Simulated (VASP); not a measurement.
Here is the system:

```
ZnSe
1.0
    0.00000     2.86985     2.86985
    2.86985     0.00000     2.86985
    2.86985     2.86985     0.00000
Zn Se
1 1
Direct
  0.00000   0.00000   0.00000
  0.25000   0.25000   0.25000
```

Method: PBE GGA, VASP's PBE PAW potentials (set 64) (plane waves; VASP 6.6.1). Numerical set-up: 520 eV cut-off, 8×8×8 Γ-centred mesh, Gaussian smearing of 0.050 eV, potentials Zn Se.

The job: ZnSe (zinc blende), 2 atoms, PBE, static run, 520 eV, 8×8×8 Γ-centred mesh. Roughly how much core time does it take on a busy server core?

About 10 core-seconds (one run on a shared machine, a rough figure). It had 29 irreducible k-points, 13 bands, up to 1287 plane waves and 13 electronic steps.

The compound is ZnSe in the zinc blende structure. It was relaxed first.
